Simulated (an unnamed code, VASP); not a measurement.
# Cross-check of InP between VASP and the unnamed code

Aim: how closely do two programs agree when they are given the same cell, functional and k mesh? The cell is taken from a series of runs on this material, whose earlier steps may have relaxed, scaled, displaced or heated it; both programs get it as it stands.

Main program and level: unnamed code; plane waves, with VASP 6.6.1 beside it; LDA, spin-orbit coupling.

## Step 1: Starting point

The structure is cubic, space group F-43m (No. 216). The conventional cell has a = 5.827 Å, b = 5.827 Å, c = 5.827 Å, α = 90.00°, β = 90.00°, γ = 90.00°. Nearest to In lie 4 P at 2.52 Å. P has 4 In at 2.52 Å nearest. It derives from GaP. Farther neighbours are not listed.

## Step 2: VASP: single point, LDA, spin-orbit coupling

With cell and atoms fixed, the geometry can't cause a difference; cores, projectors, grids and the points listed under the comparison can.

Lines of VASP's logs that name or quote its potential files are left out.

INCAR

```
SYSTEM = InP
PREC = Accurate
ENCUT = 400
EDIFF = 1E-06
NELM = 200
ISMEAR = -1
SIGMA = 0.02
LREAL = .FALSE.
ALGO = Normal
GGA = PW92
LNONCOLLINEAR = .TRUE.
MAGMOM = 0 0 0 0 0 0 0 0 0 0 0 0 0 0 0 0 0 0 0 0 0 0 0 0 0 0 0 0 0 0 0 0 0 0 0 0 0 0 0 0 0 0 0 0 0 0 0 0
NBANDS = 178
GGA_COMPAT = .FALSE.
LASPH = .TRUE.
LSORBIT = .TRUE.
LORBIT = 11
LWAVE = .FALSE.
LCHARG = .FALSE.
ISIF = 2
EFERMI = MIDGAP
KPAR = 4
```

POSCAR

```
InP
1.0
    0.0000000000      5.8269020153     -5.8269020153
    5.8269020153      5.8269020153      0.0000000000
    5.8269020153      0.0000000000     -5.8269020153
In P
8 8
Direct
    0.0000000000      0.0000000000      0.0000000000
    0.0000000000      0.5000000000      0.0000000000
    0.5000000000      0.5000000000      0.0000000000
    0.5000000000      0.0000000000      0.0000000000
    0.0000000000      0.5000000000      0.5000000000
    0.0000000000      0.0000000000      0.5000000000
    0.5000000000      0.0000000000      0.5000000000
    0.5000000000      0.5000000000      0.5000000000
    0.8750000000      0.3750000000      0.8750000000
    0.8750000000      0.8750000000      0.8750000000
    0.3750000000      0.8750000000      0.8750000000
    0.3750000000      0.3750000000      0.8750000000
    0.8750000000      0.8750000000      0.3750000000
    0.8750000000      0.3750000000      0.3750000000
    0.3750000000      0.3750000000      0.3750000000
    0.3750000000      0.8750000000      0.3750000000
```

KPOINTS

```
Automatic mesh
0
Gamma
4 4 4
0 0 0
```

PAW data sets: In_d and P (LDA family, release 64).

On the command line:

```console
> mpirun -np 4 vasp_ncl
```

Numbers of over 12 decimals in the logs are rounded to 6 here.

The log of the run:

```text
[banner, memory and clock lines left out]
running    4 mpi-ranks, on    1 nodes
 distrk:  each k-point on    1 cores,    4 groups
 distr:  one band on    1 cores,    1 groups

 POSCAR found type information on POSCAR InP
 POSCAR found :  2 types and      16 ions
|                                                                             |
|               ----> ADVICE to this user running VASP <----                  |
|                                                                             |
|     You enforced a specific xc type in the INCAR file but a different       |
|     [... a line on the potential file left out ...]
|     I HOPE YOU KNOW WHAT YOU ARE DOING!                                     |
|                                                                             |

 LDA part: xc-table for (Slater(with rela. corr.)+PW92), standard interpolation
 POSCAR, INCAR and KPOINTS ok, starting setup
 FFT: planning ... GRIDC
 FFT: planning ... GRID_SOFT
 FFT: planning ... GRID
 WAVECAR not read
 entering main loop
       N       E                     dE             d eps       ncg     rms          rms(c)
DAV:   1     0.150565741835E+04    0.15057E+04   -0.52264E+04  3560   0.159E+03
DAV:   2     0.197561503663E+03   -0.13081E+04   -0.12721E+04  3560   0.456E+02
DAV:   3    -0.558608533144E+02   -0.25342E+03   -0.23654E+03  3972   0.218E+02
DAV:   4    -0.801974255387E+02   -0.24337E+02   -0.23992E+02  4496   0.653E+01
DAV:   5    -0.811312241260E+02   -0.93380E+00   -0.93016E+00  5120   0.123E+01    0.193E+01
DAV:   6    -0.779738718651E+02    0.31574E+01   -0.61229E+00  4736   0.183E+01    0.962E+00
DAV:   7    -0.776878275815E+02    0.28604E+00   -0.28274E+00  5440   0.545E+00    0.357E+00
DAV:   8    -0.776448864033E+02    0.42941E-01   -0.26072E-01  4892   0.316E+00    0.286E+00
DAV:   9    -0.776395295818E+02    0.53568E-02   -0.44140E-02  5320   0.725E-01    0.141E+00
DAV:  10    -0.776378667844E+02    0.16628E-02   -0.30320E-02  4726   0.129E+00    0.633E-01
DAV:  11    -0.776359001098E+02    0.19667E-02   -0.73335E-03  4608   0.656E-01    0.150E-01
DAV:  12    -0.776359578162E+02   -0.57706E-04   -0.57452E-04  4824   0.857E-02    0.128E-01
DAV:  13    -0.776359610753E+02   -0.32591E-05   -0.22971E-05  5000   0.165E-02    0.120E-01
DAV:  14    -0.776359721617E+02   -0.11086E-04   -0.51508E-06  4568   0.187E-02    0.145E-01
DAV:  15    -0.776359443665E+02    0.27795E-04   -0.17061E-04  4640   0.628E-02    0.104E-01
DAV:  16    -0.776359461853E+02   -0.18188E-05   -0.16769E-05  3872   0.117E-02    0.711E-02
DAV:  17    -0.776359451528E+02    0.10325E-05   -0.13009E-06  2872   0.410E-03    0.493E-02
DAV:  18    -0.776359445452E+02    0.60754E-06   -0.17307E-06  2960   0.334E-03
   1 F= -.77635945E+02 E0= -.77635945E+02  d E =-.161577E-07  mag=    -0.0000    -0.0000    -0.0000
```

OUTCAR, selected parts (step 2):

```text
ion  position               nearest neighbor table
   1  0.000  0.000  0.000-   9 2.52  10 2.52  11 2.52  13 2.52
   2  0.000  0.500  0.000-   9 2.52  10 2.52  12 2.52  14 2.52
   3  0.500  0.500  0.000-   9 2.52  11 2.52  12 2.52  15 2.52
   4  0.500  0.000  0.000-  10 2.52  11 2.52  12 2.52  16 2.52
   5  0.000  0.500  0.500-   9 2.52  13 2.52  14 2.52  15 2.52
   6  0.000  0.000  0.500-  10 2.52  13 2.52  14 2.52  16 2.52
   7  0.500  0.000  0.500-  11 2.52  13 2.52  15 2.52  16 2.52
   8  0.500  0.500  0.500-  12 2.52  14 2.52  15 2.52  16 2.52
   9  0.875  0.375  0.875-   1 2.52   2 2.52   3 2.52   5 2.52
  10  0.875  0.875  0.875-   1 2.52   2 2.52   4 2.52   6 2.52
  11  0.375  0.875  0.875-   1 2.52   3 2.52   4 2.52   7 2.52
  12  0.375  0.375  0.875-   2 2.52   3 2.52   4 2.52   8 2.52
  13  0.875  0.875  0.375-   1 2.52   5 2.52   6 2.52   7 2.52
  14  0.875  0.375  0.375-   2 2.52   5 2.52   6 2.52   8 2.52
  15  0.375  0.375  0.375-   3 2.52   5 2.52   7 2.52   8 2.52
  16  0.375  0.875  0.375-   4 2.52   6 2.52   7 2.52   8 2.52

  LATTYP: Found a face centered cubic cell.
 ALAT       =    11.6538040306

 Subroutine GETGRP returns: Found 24 space group operations
 (whereof 24 operations were pure point group operations)

The static configuration has the point symmetry T_d .

 Found     10 irreducible k-points:

   k-points           NKPTS =     10   k-points in BZ     NKDIM =     10   number of bands    NBANDS=    178

   dimension x,y,z NGX =    54 NGY =   54 NGZ =   54
   dimension x,y,z NGXF=   108 NGYF=  108 NGZF=  108

   ENCUT  =  400.0 eV  29.40 Ry    5.42 a.u.  13.44 13.44 13.44*2*pi/ulx,y,z

   NELECT =     144.0000    total number of electrons

 k-points in reciprocal lattice and weights: Automatic mesh
   0.00000000  0.00000000  0.00000000       0.016
   0.25000000  0.00000000  0.00000000       0.062
  -0.25000000  0.00000000  0.00000000       0.062
   0.50000000  0.00000000  0.00000000       0.062
   0.25000000  0.25000000  0.00000000       0.094
   0.50000000  0.25000000  0.00000000       0.188
   0.50000000 -0.25000000  0.00000000       0.188
  -0.25000000  0.25000000  0.00000000       0.188
   0.50000000  0.50000000  0.00000000       0.047
  -0.25000000  0.50000000  0.25000000       0.094

 average (electrostatic) potential at core
       1 -95.0682       2 -95.0682       3 -95.0682       4 -95.0682       5 -95.0682
       6 -95.0682       7 -95.0682       8 -95.0682       9 -83.8400      10 -83.8400
      11 -83.8400      12 -83.8400      13 -83.8400      14 -83.8400      15 -83.8400
      16 -83.8400

 E-fermi :   5.5340

 k-point     1 :       0.0000    0.0000    0.0000
  band No.  band energies     occupation
    ...
    140       5.1368      1.00000
    141       5.2403      1.00000
    142       5.2403      1.00000
    143       5.2403      1.00000
    144       5.2403      1.00000
    145       5.8137      0.00000
    146       5.8137      0.00000
    147       6.5761      0.00000
    148       6.5761      0.00000
    149       6.5761      0.00000
    ...

 k-point     2 :       0.2500    0.0000    0.0000
  band No.  band energies     occupation
    ...
    140       4.3663      1.00000
    141       4.9679      1.00000
    142       4.9679      1.00000
    143       5.0433      1.00000
    144       5.0552      1.00000
    145       6.6681      0.00000
    146       6.6681      0.00000
    147       6.7739      0.00000
    148       6.7739      0.00000
    149       7.1166      0.00000
    ...

 k-point     3 :      -0.2500    0.0000    0.0000
  band No.  band energies     occupation
    ...
    140       4.3663      1.00000
    141       4.9679      1.00000
    142       4.9679      1.00000
    143       5.0433      1.00000
    144       5.0552      1.00000
    145       6.6681      0.00000
    146       6.6681      0.00000
    147       6.7739      0.00000
    148       6.7739      0.00000
    149       7.1166      0.00000
    ...

  Total       -0.1719737     -0.1719737     -0.1719737     -0.0000000      0.0000000      0.0000000
  in kB       -0.6963532     -0.6963532     -0.6963532     -0.0000000      0.0000000      0.0000000
  external PRESSURE =      -0.6963532 kB  Pullay stress =       0.0000000 kB

  energy-cutoff  :      400.00
  volume of cell :      395.68
      direct lattice vectors                 reciprocal lattice vectors
     0.000000000  5.826902015 -5.826902015    -0.085808891  0.085808891 -0.085808891
     5.826902015  5.826902015  0.000000000     0.085808891  0.085808891  0.085808891
     5.826902015  0.000000000 -5.826902015     0.085808891 -0.085808891 -0.085808891

 POSITION                                       TOTAL-FORCE (eV/Angst)
 -----------------------------------------------------------------------------------
      0.00000      0.00000      0.00000         0.000000      0.000000     -0.000000
      2.91345      2.91345      0.00000         0.000000      0.000000     -0.000000
      2.91345      5.82690     -2.91345         0.000000      0.000000     -0.000000
      0.00000      2.91345     -2.91345         0.000000      0.000000     -0.000000
      5.82690      2.91345     -2.91345         0.000000      0.000000     -0.000000
      2.91345      0.00000     -2.91345         0.000000      0.000000     -0.000000
      2.91345      2.91345     -5.82690         0.000000      0.000000     -0.000000
      5.82690      5.82690     -5.82690         0.000000      0.000000     -0.000000
      7.28363      7.28363    -10.19708        -0.000000     -0.000000      0.000000
     10.19708     10.19708    -10.19708         0.000000     -0.000000      0.000000
     10.19708      7.28363     -7.28363        -0.000000     -0.000000      0.000000
      7.28363      4.37018     -7.28363        -0.000000     -0.000000      0.000000
      7.28363     10.19708     -7.28363         0.000000     -0.000000     -0.000000
      4.37018      7.28363     -7.28363        -0.000000     -0.000000     -0.000000
      4.37018      4.37018     -4.37018         0.000000     -0.000000     -0.000000
      7.28363      7.28363     -4.37018        -0.000000     -0.000000      0.000000
 -----------------------------------------------------------------------------------
    total drift:                                0.000004      0.000004     -0.000004

  FREE ENERGIE OF THE ION-ELECTRON SYSTEM (eV)
  ---------------------------------------------------
  free  energy   TOTEN  =       -77.6359445452 eV

  energy  without entropy=      -77.6359445291  energy(sigma->0) =      -77.63594454

 Spin-Orbit-Coupling matrix elements
 Ion:    1  E_soc:     -0.0759763
 Ion:    2  E_soc:     -0.0759763
 Ion:    3  E_soc:     -0.0759763
 Ion:    4  E_soc:     -0.0759763
 Ion:    5  E_soc:     -0.0759763
 Ion:    6  E_soc:     -0.0759763
 Ion:    7  E_soc:     -0.0759763
 Ion:    8  E_soc:     -0.0759763
 Ion:    9  E_soc:     -0.0011876
 Ion:   10  E_soc:     -0.0011876
 Ion:   11  E_soc:     -0.0011876
 Ion:   12  E_soc:     -0.0011876
 Ion:   13  E_soc:     -0.0011876
 Ion:   14  E_soc:     -0.0011876
 Ion:   15  E_soc:     -0.0011876
 Ion:   16  E_soc:     -0.0011876

 total charge
# of ion       s       p       d       tot
------------------------------------------
    1        0.846   0.804   9.899  11.549
    2        0.846   0.804   9.899  11.549
    3        0.846   0.804   9.899  11.549
    4        0.846   0.804   9.899  11.549
    5        0.846   0.804   9.899  11.549
    6        0.846   0.804   9.899  11.549
    7        0.846   0.804   9.899  11.549
    8        0.846   0.804   9.899  11.549
    9        1.034   1.493   0.000   2.527
   10        1.034   1.493   0.000   2.527
   11        1.034   1.493   0.000   2.527
   12        1.034   1.493   0.000   2.527
   13        1.034   1.493   0.000   2.527
   14        1.034   1.493   0.000   2.527
   15        1.034   1.493   0.000   2.527
   16        1.034   1.493   0.000   2.527
--------------------------------------------------
tot         15.040  18.378  79.191 112.609

 magnetization (x)
# of ion       s       p       d       tot
------------------------------------------
    1       -0.000  -0.000   0.000  -0.000
    2       -0.000  -0.000  -0.000  -0.000
    3        0.000  -0.000   0.000  -0.000
    4        0.000  -0.000  -0.000  -0.000
    5        0.000  -0.000   0.000  -0.000
    6        0.000   0.000  -0.000   0.000
    7        0.000   0.000  -0.000   0.000
    8        0.000  -0.000   0.000   0.000
    9       -0.000  -0.000   0.000  -0.000
   10       -0.000  -0.000   0.000  -0.000
   11       -0.000   0.000   0.000   0.000
   12       -0.000  -0.000   0.000  -0.000
   13        0.000  -0.000   0.000  -0.000
   14       -0.000  -0.000   0.000  -0.000
   15        0.000  -0.000   0.000  -0.000
   16       -0.000   0.000   0.000   0.000
--------------------------------------------------
tot         -0.000  -0.000   0.000  -0.000

 magnetization (y)
# of ion       s       p       d       tot
------------------------------------------
    1        0.000  -0.000   0.000  -0.000
    2        0.000   0.000   0.000   0.000
    3        0.000  -0.000  -0.000  -0.000
    4       -0.000  -0.000  -0.000  -0.000
    5        0.000   0.000   0.000   0.000
    6       -0.000   0.000   0.000   0.000
    7       -0.000   0.000   0.000   0.000
    8       -0.000   0.000  -0.000   0.000
    9       -0.000  -0.000   0.000  -0.000
   10        0.000  -0.000   0.000  -0.000
   11        0.000  -0.000   0.000  -0.000
   12       -0.000  -0.000   0.000  -0.000
   13       -0.000   0.000   0.000   0.000
   14       -0.000  -0.000   0.000  -0.000
   15       -0.000   0.000   0.000   0.000
   16       -0.000   0.000   0.000   0.000
--------------------------------------------------
tot         -0.000  -0.000  -0.000  -0.000

 magnetization (z)
# of ion       s       p       d       tot
------------------------------------------
    1       -0.000  -0.000   0.000  -0.000
    2       -0.000   0.000   0.000   0.000
    3       -0.000   0.000   0.000   0.000
    4       -0.000   0.000   0.000  -0.000
    5        0.000   0.000  -0.000   0.000
    6       -0.000   0.000  -0.000   0.000
    7       -0.000   0.000   0.000   0.000
    8        0.000   0.000   0.000   0.000
    9        0.000  -0.000   0.000  -0.000
   10       -0.000   0.000   0.000   0.000
   11        0.000   0.000   0.000   0.000
   12        0.000   0.000   0.000   0.000
   13        0.000  -0.000   0.000  -0.000
   14        0.000  -0.000   0.000  -0.000
   15        0.000  -0.000   0.000  -0.000
   16        0.000  -0.000   0.000  -0.000
--------------------------------------------------
tot          0.000  -0.000   0.000  -0.000

[... 3 further parts left out ...]
```

The run ends at a pressure of -0.07 GPa.

[end of part 1 of 2]

[Lines on the potential files, build, host, timing and source positions are cut from VASP's logs without a mark.]

[Logs are printed without paths, hosts, clocks, repeated set-up lines and the standing remarks that a program may print on its own settings, such as how far it seeks lower states.]

[Hosts, paths, dates, database ids (printed as entryN), source tags and the programs' standing remarks are cut or masked in the printed files.]

[VASP runs that did not converge can be left out without a line of their own.]
